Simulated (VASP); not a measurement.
# Be4Sn4N7 (a cell with a defect) in VASP: single point with PBE

Aim: the single point of Be4Sn4N7 (a cell with a defect) with PBE.

Everything below comes from runs of VASP 6.6.1. Logs are shortened: lines on timing, memory, paths and dates and some standing lists are left out, and cuts for length are marked.

## (1) The crystal as given

The cell holds a defect, 15 atoms: a = 5.401 Å, b = 6.220 Å, c = 5.074 Å, α = 90.11°, β = 90.13°, γ = 89.87°.

The cell was built by a generator and needn't be a form met in nature.

## (2) Single point, PBE

INCAR reads:

```
ALGO     = Fast           # electronic algorithm
EDIFF    = 1E-6           # SCF threshold, eV
ENCUT    = 520            # plane-wave cutoff, eV
GGA      = PE             # functional
ISIF     = 2              # what is computed and relaxed
ISMEAR   = -1             # smearing method
LASPH    = True           # aspherical terms in the spheres
LCHARG   = True           # write CHGCAR
LELF     = True           # ELF
LREAL    = Auto         
LVHAR    = True         
LWAVE    = False          # write WAVECAR
NBANDS   = 62             # bands
NELECT   = 98.0         
NELM     = 100            # most SCF steps
PREC     = Accurate       # precision mode
SIGMA    = 0.0806         # smearing width, eV
```

KPOINTS reads:

```
k-points
0
Gamma
  4 3 4
```

POSCAR reads:

```
Be4Sn4N7
1.0
    5.4013790000      0.0060740000     -0.0060940000
    0.0070130000      6.2200820000     -0.0057510000
   -0.0057230000     -0.0046770000      5.0735500000
N Be Sn
7 4 4
Direct
    0.0605650000      0.1499980000      0.3651870000
    0.9127230000      0.8946000000      0.8903560000
    0.4380500000      0.6418300000      0.8635800000
    0.6138580000      0.3515990000      0.3667950000
    0.9508260000      0.3668660000      0.8492410000
    0.4282500000      0.1225690000      0.8807870000
    0.5863530000      0.8587910000      0.3575480000
    0.0778820000      0.6134910000      0.0294010000
    0.9269850000      0.3911510000      0.5272470000
    0.4181320000      0.1341910000      0.4855160000
    0.5856120000      0.8729700000      0.9661080000
    0.0930250000      0.1314380000      0.9879260000
    0.9085980000      0.8669870000      0.4790910000
    0.3991310000      0.6102810000      0.4777280000
    0.5479300000      0.3755860000      0.0123010000
```

Potentials or basis: VASP PAW PBE potentials, release 64 (N, Be, Sn_d).

Launch:

```console
> cat potpaw_PBE.64/N/POTCAR potpaw_PBE.64/Be/POTCAR potpaw_PBE.64/Sn_d/POTCAR > POTCAR
> mpirun -np 1 vasp_std > vasp.out
```

OUTCAR:

```text
EDIFF = 1E-6
   ENCUT = 520
   GGA = PE
   ISIF = 2
   ISMEAR = -1
   LASPH = True
   LREAL = Auto
   NELECT = 98.0
   NELM = 100
   PREC = Accurate

 ion  position               nearest neighbor table
   1  0.061  0.150  0.365-   9 1.85  12 1.93  10 2.03  13 2.03
   2  0.913  0.895  0.890-  11 1.81  12 1.83  13 2.09
   3  0.438  0.642  0.864-  11 1.72  15 1.91  14 1.98
   4  0.614  0.352  0.367-  10 1.82  15 1.84   9 1.89  14 2.06
   5  0.951  0.367  0.849-   9 1.65  12 1.80   8 1.91  15 2.33
   6  0.428  0.123  0.881-  11 1.82  15 1.83  12 1.89  10 2.01
   7  0.586  0.859  0.358-  13 1.85  14 1.95  11 1.99  10 2.04
   8  0.078  0.613  0.029-   5 1.91  14 2.86  13 2.92  15 2.94  12 3.01
   9  0.927  0.391  0.527-   5 1.65   1 1.85   4 1.89  14 2.91  13 2.97  12 2.98
  10  0.418  0.134  0.486-   4 1.82   6 2.01   1 2.03   7 2.04  15 2.92  14 2.96  12 3.07
  11  0.586  0.873  0.966-   3 1.72   2 1.81   6 1.82   7 1.99  13 3.03
  12  0.093  0.131  0.988-   5 1.80   2 1.83   6 1.89   1 1.93  15 2.89   9 2.98   8 3.01  10 3.07
                            13 3.15  13 3.22  15 3.31
  13  0.909  0.867  0.479-   7 1.85   1 2.03   2 2.09   8 2.92   9 2.97  11 3.03  14 3.09  12 3.15
                            14 3.18  12 3.22
  14  0.399  0.610  0.478-   7 1.95   3 1.98   4 2.06   8 2.86  15 2.89   9 2.91  10 2.96  13 3.09
                            15 3.18  13 3.18
  15  0.548  0.376  0.012-   6 1.83   4 1.84   3 1.91   5 2.33  14 2.89  12 2.89  10 2.92   8 2.94
                            14 3.18  12 3.31

  LATTYP: Found a triclinic cell.
 ALAT       =     5.4013858529
 B/A-ratio  =     1.5234600915
 C/A-ratio  =     0.9393062302
 COS(alpha) =     0.0000850140
 COS(beta)  =     0.0022572688
 COS(gamma) =     0.6546974634

  Lattice vectors:

 A1 = (   5.4013790000,   0.0060740000,  -0.0060940000)
 A2 = (   5.3943660000,  -6.2140080000,  -0.0003430000)
 A3 = (   0.0057230000,   0.0046770000,  -5.0735500000)

Analysis of symmetry for initial positions (statically):
=====================================================================
 Subroutine PRICEL returns:
 Original cell was already a primitive cell.

 Routine SETGRP: Setting up the symmetry group for a
 triclinic supercell.

 Subroutine GETGRP returns: Found  1 space group operations
 (whereof  1 operations were pure point group operations)
 out of a pool of  2 trial point group operations.

The static configuration has the point symmetry C_1 .

Analysis of symmetry for dynamics (positions and initial velocities):
=====================================================================
 Subroutine PRICEL returns:
 Original cell was already a primitive cell.

 Routine SETGRP: Setting up the symmetry group for a
 triclinic supercell.

 Subroutine GETGRP returns: Found  1 space group operations
 (whereof  1 operations were pure point group operations)
 out of a pool of  2 trial point group operations.

The dynamic configuration has the point symmetry C_1 .

 Subroutine INISYM returns: Found  1 space group operations
 (whereof  1 operations are pure point group operations),
 and found     1 'primitive' translations

----------------------------------------------------------------------------------------

                                     Primitive cell

  volume of cell :     170.4556

  direct lattice vectors                    reciprocal lattice vectors
     5.401379000  0.006074000 -0.006094000     0.185138376 -0.000208546  0.000208645
     0.007013000  6.220082000 -0.005751000    -0.000180623  0.160769925  0.000148000
    -0.005723000 -0.004677000  5.073550000     0.000222171  0.000181986  0.197101068

  length of vectors
     5.401385853  6.220088612  5.073555384     0.185138611  0.160770095  0.197101277

  position of ions in fractional coordinates (direct lattice)
     0.060565000  0.149998000  0.365187000
     0.912723000  0.894600000  0.890356000
     0.438050000  0.641830000  0.863580000
     0.613858000  0.351599000  0.366795000
     0.950826000  0.366866000  0.849241000
     0.428250000  0.122569000  0.880787000
     0.586353000  0.858791000  0.357548000
[... 39 lines left out ...]
    -0.000060208  0.053589975  0.000049333    -0.000000000  0.333333333  0.000000000
     0.000055543  0.000045497  0.049275267     0.000000000 -0.000000000  0.250000000

  Length of vectors
     0.046284653  0.053590032  0.049275319

  Shift w.r.t. Gamma in fractional coordinates (k-lattice)
     0.000000000  0.000000000  0.000000000

 Subroutine IBZKPT returns following result:
 ===========================================

 Found     26 irreducible k-points:

 Following reciprocal coordinates:
            Coordinates               Weight
  0.000000  0.000000  0.000000      1.000000
  0.250000  0.000000  0.000000      2.000000
  0.500000  0.000000  0.000000      1.000000
 -0.000000  0.333333  0.000000      2.000000
  0.250000  0.333333  0.000000      2.000000
  0.500000  0.333333  0.000000      2.000000
[... 16 lines left out ...]
  0.000000  0.333333  0.500000      2.000000
  0.250000  0.333333  0.500000      2.000000
 [... further k-points ...]
   k-points           NKPTS =     26   k-points in BZ     NKDIM =     26   number of bands    NBANDS=     62
   number of dos      NEDOS =    301   number of ions     NIONS =     15
   total plane-waves  NPLWV =  76800
   dimension x,y,z NGX =    40 NGY =   48 NGZ =   40
   dimension x,y,z NGXF=    80 NGYF=   96 NGZF=   80
   ions per type =               7   4   4
   NGX,Y,Z   is equivalent  to a cutoff of  12.31, 12.83, 13.11 a.u.
   NGXF,Y,Z  is equivalent  to a cutoff of  24.62, 25.66, 26.21 a.u.
 SYSTEM =  unknown system
   PREC   = accura    normal or accurate (medium, high low for compatibility)
   ISTART =      0    job   : 0-new  1-cont  2-samecut
   ICHARG =      2    charge: 1-file 2-atom 10-const
   ISPIN  =      1    spin polarized calculation?
   LNONCOLLINEAR =      F non collinear calculations
   LSORBIT =      F    spin-orbit coupling
   LASPH  =      T    aspherical Exc in radial PAW
   ENCUT  =  520.0 eV  38.22 Ry    6.18 a.u.  10.04 11.57  9.43*2*pi/ulx,y,z
   NELM   =    100;   NELMIN=  2; NELMDL= -5     # of ELM steps
   EDIFF  = 0.1E-05   stopping-criterion for ELM
   LREAL  =      T    real-space projection
   EDIFFG = 0.1E-04   stopping-criterion for IOM
   NSW    =      0    number of steps for IOM
   IBRION =     -1    ionic relax: 0-MD 1-quasi-New 2-CG
   NFREE  =      0    steps in history (QN), initial steepest desc. (CG)
   ISIF   =      2    stress and relaxation
   ISYM   =      2    0-nonsym 1-usesym 2-fastsym
   POTIM  = 0.5000    time-step for ionic-motion
   TEBEG  =    0.0;   TEEND  =   0.0 temperature during run
   PSTRESS=    0.0 pullay stress
   NELECT =      98.0000    total number of electrons
   NUPDOWN=      -1.0000    fix difference up-down
   EMIN   =  10.00;   EMAX   =-10.00  energy-range for DOS
   EFERMI =   0.00;   METHOD = LEGACY
   ISMEAR =    -1;   SIGMA  =   0.08  broadening in eV -4-tet -1-fermi 0-gaus
   EFERMI_NEDOS =   21; number of points for ismear=-14 and -15
   IALGO  =     68    algorithm
   IMIX   =      4    mixing-type and parameters
     AMIX     =   0.40;   BMIX     =  1.00
     AMIX_MAG =   1.60;   BMIX_MAG =  1.00
  volume/ion in A,a.u.               =      11.36        76.69
  Fermi-wavevector in a.u.,A,eV,Ry     =   1.361277  2.572440 25.212610  1.853075
  Thomas-Fermi vector in A             =   2.487867
   LORBIT       =      0    0 simple, 1 ext, 2 COOP (PROOUT), +10 PAW based schemes
   GGA     = PE    functional components
   LHFCALC =     F    Hartree Fock is set to
   AEXX    =    0.0000 exact exchange contribution
   IVDW    =     0    specifies the selected vdW correction
   LEPSILON=     F    determine dielectric tensor
   LRPA    =     F    only Hartree local field effects (RPA)
 non-spin polarized calculation
 RMM-DIIS sequential band-by-band and
  energy-cutoff  :      520.00
  volume of cell :      170.46
 maximum number of plane-waves:      4612
   NGX = 21   NGY = 23   NGZ = 19

 number of electron      98.0000009 magnetization

 Free energy of the ion-electron system (eV)
  ---------------------------------------------------
  ext. energy  EPLUGINS =         0.00000000
  ---------------------------------------------------
  free energy    TOTEN  =       -92.63553359 eV

  energy without entropy =      -92.63551242  energy(sigma->0) =      -92.63552301

 E-fermi :   7.8062     XC(G=0): -11.0523

 val. band max:        7.0254308227   @ k =   0.0000  -0.0000   0.5000
 cond. band min:       8.6549869743   @ k =   0.5000   0.3333   0.0000
 fundamental gap:      1.6295561516
 Fermi energy:         7.8062177656

 k-point     1 :       0.0000    0.0000    0.0000
  band No.  band energies     occupation
      1     -14.0033      2.00000
      2     -13.9258      2.00000
      3     -13.8112      2.00000
      4     -13.7149      2.00000
      5     -13.6381      2.00000
      6     -13.5992      2.00000
[... 1525 lines left out ...]
     60      14.7043      0.00000
     61      14.9958      0.00000

 [... further k-points ...]

 [bands above 61 left out]

------------------------ aborting loop because EDIFF is reached ----------------------------------------

  FORCE on cell =-STRESS in cart. coord.  units (eV):
  Direction    XX          YY          ZZ          XY          YZ          ZX
  --------------------------------------------------------------------------------------
  -------------------------------------------------------------------------------------
  Total       10.2447584     19.3323150     15.1049814      4.9413422     -1.6340083      5.5006454
  in kB       96.2944080    181.7118336    141.9775060     46.4455683    -15.3586699     51.7026731
  external PRESSURE =     139.9945825 kB  Pullay stress =       0.0000000 kB

 VOLUME and BASIS-vectors are now :
 -----------------------------------------------------------------------------
  energy-cutoff  :      520.00
  volume of cell :      170.46
      direct lattice vectors                 reciprocal lattice vectors
     5.401379000  0.006074000 -0.006094000     0.185138376 -0.000208546  0.000208645
     0.007013000  6.220082000 -0.005751000    -0.000180623  0.160769925  0.000148000
    -0.005723000 -0.004677000  5.073550000     0.000222171  0.000181986  0.197101068

 POSITION                                       TOTAL-FORCE (eV/Angst)
 -----------------------------------------------------------------------------------
      0.32610      0.93166      1.85156         2.406230      1.395085      4.015602
      4.93114      5.56587      4.50656        -3.180226     -7.121980     -0.766075
      2.36563      3.99086      4.37506        -2.128466      2.720554      1.653633
      3.31605      2.18899      1.85519         0.605618     -0.666666      6.434814
      5.13348      2.28374      4.30076        -3.465244      8.925686     -1.682824
      2.30896      0.76087      4.46540         1.951517     -5.533749     -4.677156
      3.17109      5.34364      1.80553        -4.101521      2.573544     -2.852527
      0.42480      3.81630      0.14516        -0.394901      0.552128     -3.073824
      5.00672      2.43616      2.66712        -0.879460     -2.736597     -0.459077
      2.25665      0.83495      2.45997         0.361507     -0.646707      0.604190
      3.16371      5.42898      4.89301         0.285988      0.680385      0.736247
      0.49773      0.81350      5.01097         1.621656     -2.148728      1.856524
      4.91102      5.39601      2.42017         3.819230      0.048733      2.003243
      2.15740      3.79619      2.41783        -2.374007     -0.067255      0.205716
      2.96214      2.33945      0.05691         5.472081      2.025567     -3.998485
 -----------------------------------------------------------------------------------
    total drift:                               -0.003313      0.019167     -0.023806

  FREE ENERGIE OF THE ION-ELECTRON SYSTEM (eV)
  ---------------------------------------------------
  free  energy   TOTEN  =       -92.6355335937 eV

  energy  without entropy=      -92.6355124187  energy(sigma->0) =      -92.63552301
```

Wall time 4.4 min (1 thread of Intel Xeon 6975P-C (Granite Rapids), shared host); peak memory 0.35 GiB.

What came out:

| Quantity | Value |
| --- | --- |
| Free energy | -92.6355 eV |
| Largest force | 9.722 eV/Å |
| Band gap on the k mesh | 1.63 eV, indirect (least direct gap 1.80 eV) |

Forces on the atoms (eV/Å):
```
N    2.406  1.395  4.016
N   -3.180 -7.122 -0.766
N   -2.128  2.721  1.654
N    0.606 -0.667  6.435
N   -3.465  8.926 -1.683
N    1.952 -5.534 -4.677
N   -4.102  2.574 -2.853
Be  -0.395  0.552 -3.074
Be  -0.879 -2.737 -0.459
Be   0.362 -0.647  0.604
Be   0.286  0.680  0.736
Sn   1.622 -2.149  1.857
Sn   3.819  0.049  2.003
Sn  -2.374 -0.067  0.206
Sn   5.472  2.026 -3.998
```

Caveat: the cell carries a net charge on a neutralising background, which shifts energy and pressure; the cell is charged against a uniform background, so pressure and absolute levels hang on convention; spin-orbit coupling is left out, which moves the levels of the heavy elements. Expect the measured gap to be larger: semilocal functionals such as PBE lack the derivative discontinuity.
